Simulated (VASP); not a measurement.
VASP runs on ZrN (rock salt) share one base input (PBE GGA, plane waves, VASP's PBE PAW potentials (set 64)) and change the settings named in each case.

**INCAR**
```
! general
SYSTEM  = ZrN
PREC    = Accurate
ENCUT   = 520
LREAL   = .False.
LASPH   = .True.

! electronic loop
EDIFF   = 1E-6
NELM    = 100
ALGO    = Normal
LMAXMIX = 4

! smearing
ISMEAR  = 1
SIGMA   = 0.1

! functional
GGA     = PE

! ions
ISIF    = 2

! output
LWAVE   = .False.
LCHARG  = .False.
```

### POSCAR
```
ZrN
3.2433870
  0.0000000000   0.6868020992   0.7268444993
  0.7030604118   0.0000000000   0.7268444993
  0.7030604118   0.6868020992   0.0000000000
Zr N
1 1
Cartesian
  0.0000000000   0.0000000000   0.0000000000
  0.7212682704   0.6868020992   0.7268444993
```

KPOINTS:
```
Automatic mesh
0
Gamma
12 12 12
0 0 0
```

POTCAR, in this order: Zr_sv N (PBE.64 set). Program: vasp_std.

```tsv
change	pressure (GPa)	electronic steps
base run	5.24	13
EDIFF = 1E-2	4.45	9
EDIFF = 1E-3	4.29	10
EDIFF = 1E-4	5.20	11
EDIFF = 1E-5	5.27	12
EDIFF = 1E-8	5.23	15
```

Left out are runs that ran out of time, are held back, or changed the cell or the kind of run, fixed moments of cells without a moment, rows past the twelfth, gaps on odd meshes, pressures of charged cells and columns that move by less than the noise.

The compound is ZrN in the rock salt structure. The cell was not relaxed at this level, it is distorted from the ideal structure. The electron count is odd and the run is not spin-polarised, which forces a metal.
